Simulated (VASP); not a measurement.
# In2BiN (CuAu-ordered zincblende type (invented)) (P-4m2) in VASP: notebook

In2BiN (CuAu-ordered zincblende type (invented)) is run at these levels: PBE; tasks: single point, relaxation of cell and atoms.

All numbers are computed with VASP 6.6.1; they aren't measurements. Logs are shortened: lines on timing, memory, paths and dates and some standing lists are left out, and cuts for length are marked.

### Step 1. The cell of the first run

The structure is tetragonal, space group P-4m2 (No. 115). The conventional cell has a = 3.850 Å, b = 3.850 Å, c = 6.958 Å, α = 90.00°, β = 90.00°, γ = 90.00°. Within 3.0 Å of N (site symmetry -4m2) lie 4 In at 2.24 Å. Bi (site symmetry -4m2) has 4 In at 3.02 Å and 4 Bi at 3.85 Å within 4.0 Å. Within 3.1 Å of In (site symmetry 2mm) lie 2 N at 2.24 Å and 2 Bi at 3.02 Å.

### Step 2. Single point, PBE

File INCAR:

```
PREC = Accurate
ENCUT = 520
EDIFF = 1E-7
ISMEAR = 0
SIGMA = 0.1
LREAL = F
LASPH = T
NELM = 80
ALGO = Normal
ISIF = 2
LWAVE = F
LCHARG = F
GGA = PE
NBANDS = 31
```

File KPOINTS:

```
Automatic mesh
0
Gamma
  6 6 4
```

File POSCAR:

```
In2BiN
1.0
    3.8502368213      0.0000000000      0.0000000000
    0.0000000000      3.8502368213      0.0000000000
    0.0000000000      0.0000000000      6.9583940294
N Bi In
1 1 2
Direct
    0.0000000000      0.0000000000      0.0000000000
    0.5000000000      0.5000000000      0.5000000000
    0.0000000000      0.5000000000      0.1649049299
    0.5000000000      0.0000000000      0.8350950701
```

Potentials or basis: VASP PAW PBE potentials, release 64 (N, Bi_d, In_d).

Started as:

```sh
cat potpaw_PBE.64/N/POTCAR potpaw_PBE.64/Bi_d/POTCAR potpaw_PBE.64/In_d/POTCAR > POTCAR
mpirun -np 1 vasp_std > vasp.out
```

OUTCAR:

```text
PREC = Accurate
   ENCUT = 520
   EDIFF = 1E-7
   ISMEAR = 0
   LREAL = F
   LASPH = T
   NELM = 80
   ISIF = 2
   GGA = PE

 ion  position               nearest neighbor table
   1  0.000  0.000  0.000-   3 2.24   4 2.24   3 2.24   4 2.24
   2  0.500  0.500  0.500-   3 3.02   4 3.02   4 3.02   3 3.02
   3  0.000  0.500  0.165-   1 2.24   1 2.24   2 3.02   2 3.02   4 3.56   4 3.56   4 3.56   4 3.56

   4  0.500  0.000  0.835-   1 2.24   1 2.24   2 3.02   2 3.02   3 3.56   3 3.56   3 3.56   3 3.56

  LATTYP: Found a simple tetragonal cell.
 ALAT       =     3.8502368213
 C/A-ratio  =     1.8072639041

  Lattice vectors:

 A1 = (   3.8502368213,   0.0000000000,   0.0000000000)
 A2 = (   0.0000000000,   3.8502368213,   0.0000000000)
 A3 = (   0.0000000000,   0.0000000000,   6.9583940294)

Analysis of symmetry for initial positions (statically):
=====================================================================
 Subroutine PRICEL returns:
 Original cell was already a primitive cell.

 Routine SETGRP: Setting up the symmetry group for a
 simple tetragonal supercell.

 Subroutine GETGRP returns: Found  8 space group operations
 (whereof  8 operations were pure point group operations)
 out of a pool of 16 trial point group operations.

The static configuration has the point symmetry D_2d.

Analysis of symmetry for dynamics (positions and initial velocities):
=====================================================================
 Subroutine PRICEL returns:
 Original cell was already a primitive cell.

 Routine SETGRP: Setting up the symmetry group for a
 simple tetragonal supercell.

 Subroutine GETGRP returns: Found  8 space group operations
 (whereof  8 operations were pure point group operations)
 out of a pool of 16 trial point group operations.

The dynamic configuration has the point symmetry D_2d.

 Subroutine INISYM returns: Found  8 space group operations
 (whereof  8 operations are pure point group operations),
 and found     1 'primitive' translations

----------------------------------------------------------------------------------------

                                     Primitive cell

  volume of cell :     103.1535

  direct lattice vectors                    reciprocal lattice vectors
     3.850236821  0.000000000  0.000000000     0.259724284  0.000000000  0.000000000
[... 84 lines left out ...]
   ISPIN  =      1    spin polarized calculation?
   LNONCOLLINEAR =      F non collinear calculations
   LSORBIT =      F    spin-orbit coupling
   LASPH  =      T    aspherical Exc in radial PAW
   ENCUT  =  520.0 eV  38.22 Ry    6.18 a.u.   7.16  7.16 12.94*2*pi/ulx,y,z
   NELM   =     80;   NELMIN=  2; NELMDL= -5     # of ELM steps
   EDIFF  = 0.1E-06   stopping-criterion for ELM
   LREAL  =      F    real-space projection
   EDIFFG = 0.1E-05   stopping-criterion for IOM
   NSW    =      0    number of steps for IOM
   IBRION =     -1    ionic relax: 0-MD 1-quasi-New 2-CG
   NFREE  =      0    steps in history (QN), initial steepest desc. (CG)
   ISIF   =      2    stress and relaxation
   ISYM   =      2    0-nonsym 1-usesym 2-fastsym
   POTIM  = 0.5000    time-step for ionic-motion
   TEBEG  =    0.0;   TEEND  =   0.0 temperature during run
   PSTRESS=    0.0 pullay stress
   NELECT =      46.0000    total number of electrons
   NUPDOWN=      -1.0000    fix difference up-down
   EMIN   =  10.00;   EMAX   =-10.00  energy-range for DOS
   EFERMI =   0.00;   METHOD = LEGACY
   ISMEAR =     0;   SIGMA  =   0.10  broadening in eV -4-tet -1-fermi 0-gaus
   EFERMI_NEDOS =   21; number of points for ismear=-14 and -15
   IALGO  =     38    algorithm
   IMIX   =      4    mixing-type and parameters
     AMIX     =   0.40;   BMIX     =  1.00
     AMIX_MAG =   1.60;   BMIX_MAG =  1.00
  volume/ion in A,a.u.               =      25.79       174.03
  Fermi-wavevector in a.u.,A,eV,Ry     =   1.250737  2.363551 21.284193  1.564344
  Thomas-Fermi vector in A             =   2.384718
   LORBIT       =      0    0 simple, 1 ext, 2 COOP (PROOUT), +10 PAW based schemes
   GGA     = PE    functional components
   LHFCALC =     F    Hartree Fock is set to
   AEXX    =    0.0000 exact exchange contribution
   IVDW    =     0    specifies the selected vdW correction
   LEPSILON=     F    determine dielectric tensor
   LRPA    =     F    only Hartree local field effects (RPA)
 non-spin polarized calculation
 Gauss-broadening in eV      SIGMA  =   0.10
  energy-cutoff  :      520.00
  volume of cell :      103.15
 maximum number of plane-waves:      2804
 NGX is ok and might be reduce to    30
   NGX = 15   NGY = 15   NGZ = 25

 number of electron      45.9999968 magnetization

 Free energy of the ion-electron system (eV)
  ---------------------------------------------------
  ext. energy  EPLUGINS =         0.00000000
  ---------------------------------------------------
  free energy    TOTEN  =       -16.14892025 eV

  energy without entropy =      -16.14138241  energy(sigma->0) =      -16.14515133

 E-fermi :   6.1048     XC(G=0):  -9.5595

 val. band max:        6.0939304775   @ k =   0.1667   0.1667   0.0000
 cond. band min:       6.1777393909   @ k =   0.1667   0.1667   0.2500
 fundamental gap:      0.0838089134
 Fermi energy:         6.1048133776

 k-point     1 :       0.0000    0.0000    0.0000
  band No.  band energies     occupation
      1     -16.5861      2.00000
      2     -16.5800      2.00000
      3     -16.5648      2.00000
      4     -16.5648      2.00000
      5     -16.5244      2.00000
      6      -9.6702      2.00000
[... 805 lines left out ...]
     30      12.1211      0.00000
     31      13.1635      0.00000

 [... further k-points ...]
[... 5 lines left out ...]
  --------------------------------------------------------------------------------------
  -------------------------------------------------------------------------------------
  Total       -0.0178165     -0.0178165      0.1178386      0.0000000      0.0000000     -0.0000000
  in kB       -0.2767254     -0.2767254      1.8302666      0.0000000      0.0000000     -0.0000000
  external PRESSURE =       0.4256053 kB  Pullay stress =       0.0000000 kB

 VOLUME and BASIS-vectors are now :
 -----------------------------------------------------------------------------
  energy-cutoff  :      520.00
  volume of cell :      103.15
      direct lattice vectors                 reciprocal lattice vectors
     3.850236821  0.000000000  0.000000000     0.259724284  0.000000000  0.000000000
     0.000000000  3.850236821  0.000000000     0.000000000  0.259724284  0.000000000
     0.000000000  0.000000000  6.958394029     0.000000000  0.000000000  0.143711321

 POSITION                                       TOTAL-FORCE (eV/Angst)
 -----------------------------------------------------------------------------------
      0.00000      0.00000      0.00000         0.000000     -0.000000      0.000000
      1.92512      1.92512      3.47920         0.000000      0.000000      0.000000
      0.00000      1.92512      1.14747         0.000000     -0.000000     -0.003758
      1.92512      0.00000      5.81092        -0.000000     -0.000000      0.003758
 -----------------------------------------------------------------------------------
    total drift:                                0.000000     -0.000000      0.000000

  FREE ENERGIE OF THE ION-ELECTRON SYSTEM (eV)
  ---------------------------------------------------
  free  energy   TOTEN  =       -16.1489202517 eV

  energy  without entropy=      -16.1413824087  energy(sigma->0) =      -16.14515133
```

OSZICAR:

```text
N       E                     dE             d eps       ncg     rms          rms(c)
DAV:   1     0.468722825914E+03    0.46872E+03   -0.22730E+04  1860   0.190E+03
DAV:   2     0.413158186516E+02   -0.42741E+03   -0.41344E+03  1888   0.483E+02
DAV:   3    -0.161892944373E+02   -0.57505E+02   -0.55860E+02  2440   0.185E+02
DAV:   4    -0.189724015136E+02   -0.27831E+01   -0.27683E+01  2183   0.435E+01
DAV:   5    -0.190868880433E+02   -0.11449E+00   -0.11446E+00  2761   0.863E+00    0.108E+01
DAV:   6    -0.168339322839E+02    0.22530E+01   -0.22461E+01  3042   0.300E+01    0.837E+00
DAV:   7    -0.161567340048E+02    0.67720E+00   -0.29469E+00  2493   0.102E+01    0.339E+00
DAV:   8    -0.161587502950E+02   -0.20163E-02   -0.76644E-01  2213   0.383E+00    0.940E-01
DAV:   9    -0.161499395174E+02    0.88108E-02   -0.64168E-02  2974   0.201E+00    0.649E-01
DAV:  10    -0.161493801948E+02    0.55932E-03   -0.18842E-02  2754   0.104E+00    0.353E-01
DAV:  11    -0.161489264232E+02    0.45377E-03   -0.41404E-03  2847   0.481E-01    0.993E-02
DAV:  12    -0.161489015223E+02    0.24901E-04   -0.62194E-04  2791   0.151E-01    0.499E-02
DAV:  13    -0.161489182718E+02   -0.16749E-04   -0.66394E-05  2381   0.509E-02    0.199E-02
DAV:  14    -0.161489201113E+02   -0.18396E-05   -0.11986E-05  2896   0.213E-02    0.122E-02
DAV:  15    -0.161489208877E+02   -0.77635E-06   -0.66852E-06  2778   0.134E-02    0.780E-03
DAV:  16    -0.161489202284E+02    0.65927E-06   -0.15174E-06  2599   0.925E-03    0.355E-03
DAV:  17    -0.161489202517E+02   -0.23294E-07   -0.48914E-07  2072   0.324E-03
   1 F= -.16148920E+02 E0= -.16145151E+02  d E =-.753784E-02
```

stdout:

```text
POSCAR found type information on POSCAR N BiIn
 POSCAR found :  3 types and       4 ions
 scaLAPACK will be used
 LDA part: xc-table for (Slater+PW92), standard interpolation
 POSCAR, INCAR and KPOINTS ok, starting setup
 FFT: planning ... GRIDC
 FFT: planning ... GRID_SOFT
 FFT: planning ... GRID
 WAVECAR not read
 entering main loop
```

Run time: 2.2 min. Hardware: 1 thread of Intel Xeon Platinum 8259CL at 2.50GHz (Skylake/Cascade Lake), shared host; peak memory 0.26 GiB.

What came out:

```
Free energy            : -16.1489 eV
Pressure               : 0.0 GPa
Largest force          : 0.004 eV/Å
Band gap on the k mesh : zero (bands 23 and 24 overlap by 1.91 eV)
```

Forces in eV/Å, atoms in the order of the input:
```
N    0.000  0.000  0.000
Bi   0.000  0.000  0.000
In   0.000  0.000 -0.004
In   0.000  0.000  0.004
```

Stress tensor (GPa, compression positive):
```
-0.03  0.00  0.00
 0.00 -0.03  0.00
 0.00  0.00  0.18
```

Caveat: spin-orbit coupling is left out, which moves the levels of the heavy elements.

### Step 3. Relaxation of cell and atoms, PBE

This run uses another cell than the first one, of 24.85 Å³/atom.

File INCAR:

```
SYSTEM = In2BiN
PREC = Accurate
ENCUT = 600
EDIFF = 1E-6
ISMEAR = 0
SIGMA = 0.1
LREAL = .FALSE.
LASPH = .TRUE.
NELM = 60
ALGO = Normal
ISIF = 3
LWAVE = .FALSE.
LCHARG = .FALSE.
GGA = PE
IBRION = 2
NSW = 100
EDIFFG = -0.05
```

File KPOINTS:

```
regular mesh
0
G
  6 6 4
  0 0 0
```

File POSCAR:

```
In2BiN
1.0
    4.1269000000      0.0000000000      0.0000000000
    0.0000000000      4.1269000000      0.0000000000
    0.0000000000      0.0000000000      5.8363200000
N Bi In
1 1 2
Direct
    0.0000000000      0.0000000000      0.0000000000
    0.5000000000      0.5000000000      0.5000000000
    0.0000000000      0.5000000000      0.2500000000
    0.5000000000      0.0000000000      0.7500000000
```

Potentials or basis: VASP PAW PBE potentials, release 64 (N, Bi_d, In_d).

Started as:

```sh
cat potpaw_PBE.64/N/POTCAR potpaw_PBE.64/Bi_d/POTCAR potpaw_PBE.64/In_d/POTCAR > POTCAR
mpirun -np 1 vasp_std > vasp.out
```

Run time: 19 min. Hardware: 1 thread of Intel Xeon Platinum 8259CL at 2.50GHz (Skylake/Cascade Lake), shared host; peak memory 0.31 GiB.

It converged, with:

```yaml
Free_energy: -16.1456 eV
Relaxed_volume: 25.87 Å³/atom
Relaxed_cell: a = 3.863 Å, b = 3.863 Å, c = 6.934 Å, α = 90.00°, β = 90.00°, γ = 90.00°
Space_group_after_relaxing_to_0.1_Å: P-4m2 (No. 115)
Energy_gained_by_relaxing: 797.1 meV/atom
Ionic_steps: 15
Pressure_after_relaxing: -0.1 GPa
Largest_force_after_relaxing: 0.030 eV/Å
Band_gap_on_the_k_mesh: zero (bands 23 and 24 overlap by 1.90 eV)
```

Forces on the atoms (eV/Å):
```
N    0.000  0.000  0.000
Bi   0.000  0.000  0.000
In   0.000  0.000  0.030
In   0.000  0.000 -0.030
```

Stress tensor (GPa, compression positive):
```
-0.18  0.00  0.00
 0.00 -0.18  0.00
 0.00  0.00  0.00
```

The path:
| step | energy change (eV) | largest force (eV/Å) | pressure (GPa) | volume (Å³) |
| --- | --- | --- | --- | --- |
| 1 | 0.0000 | 5.9015 | 12.62 | 99.40 |
| 2 | -1.7803 | 0.9352 | -6.26 | 130.28 |
| 3 | -1.8813 | 1.5725 | -4.35 | 122.56 |
| 4 | -2.4100 | 1.2036 | -2.79 | 112.98 |
| 5 | -2.7917 | 0.5037 | 3.50 | 98.45 |
| 6 | -2.9667 | 0.7338 | 2.06 | 100.66 |
| 7 | -2.9734 | 0.5449 | 2.14 | 100.39 |
| 8 | -3.0598 | 0.2878 | -1.26 | 106.36 |
| 9 | -3.0605 | 0.2629 | -1.51 | 106.94 |
| 10 | -3.1395 | 0.1088 | -1.02 | 105.67 |
| 11 | -3.1812 | 0.1391 | -0.42 | 103.99 |
| 12 | -3.1825 | 0.1983 | -0.29 | 103.61 |
| 13 | -3.1869 | 0.0090 | 0.39 | 102.52 |
| 14 | -3.1870 | 0.0326 | 0.31 | 102.66 |
| 15 | -3.1882 | 0.0299 | -0.12 | 103.49 |

Final structure:
```cif
data_structure
_symmetry_space_group_name_H-M 'P 1'
_symmetry_Int_Tables_number 1
_cell_length_a 3.8631
_cell_length_b 3.8631
_cell_length_c 6.9343
_cell_angle_alpha 90.000
_cell_angle_beta 90.000
_cell_angle_gamma 90.000
_cell_volume 103.49
loop_
_atom_site_label
_atom_site_type_symbol
_atom_site_fract_x
_atom_site_fract_y
_atom_site_fract_z
_atom_site_occupancy
N1 N 0.00000 0.00000 0.00000 1
Bi1 Bi 0.50000 0.50000 0.50000 1
In1 In 0.00000 0.50000 0.16417 1
In2 In 0.50000 0.00000 0.83583 1
```

Levels at points of the mesh, in eV from the Fermi level:
```csv
k point,band 19,band 20,band 21,band 22,band 23,band 24,band 25,band 26,band 27
"(0.00, 0.00, 0.00)",-3.09,-3.05,-3.05,-1.40,1.07,1.07,2.35,3.06,5.11
"(0.50, 0.00, 0.00)",-5.00,-3.59,-3.38,-2.63,0.70,1.26,1.59,2.32,4.60
"(0.50, 0.50, 0.00)",-5.82,-3.40,-2.80,-2.80,-1.89,-0.83,1.17,1.17,1.93
"(0.00, 0.00, 0.50)",-4.55,-3.00,-3.00,-0.20,0.84,0.84,1.22,3.92,4.39
"(0.50, 0.00, 0.50)",-5.37,-2.63,-2.27,-2.10,-0.84,0.22,1.66,3.20,3.88
"(0.50, 0.50, 0.50)",-5.76,-3.45,-3.07,-3.07,-3.01,1.80,1.80,2.64,2.89
```

Caveat: a cell axis changed by over 15 % at a fixed basis, so the end point is rough; spin-orbit coupling is left out, which moves the levels of the heavy elements; the relaxation stopped at a loose force limit of 0.05 eV/Å, so its end isn't a converged minimum.
